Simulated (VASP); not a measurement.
Given:

```yaml
crystal:
  lattice:
    - [1.71443, -2.96949, 0.00000]
    - [1.71443, 2.96949, 0.00000]
    - [0.00000, 0.00000, 5.90848]
  atoms:
    - { symbol: Ti, position: [0.00000, 0.00000, 0.00000] }
    - { symbol: S, position: [0.33333, 0.66667, 0.23698] }
    - { symbol: S, position: [0.66667, 0.33333, 0.76302] }
```

Calculation: r2SCAN meta-GGA, VASP's PBE PAW potentials (set 64) (plane waves; VASP). Run with 400 eV cut-off, 7×7×4 Γ-centred mesh, Gaussian smearing of 0.050 eV, potentials Ti_sv S.

**Question.** Estimate the energy per atom (σ→0).

**Answer.** 
energy per atom (σ→0): -1076.5 kJ/mol of atoms

Only differences to runs with the same potentials and settings are physical.

The compound is TiS2 in the 1T layered structure. It was relaxed first. The start is the result of an earlier pass.
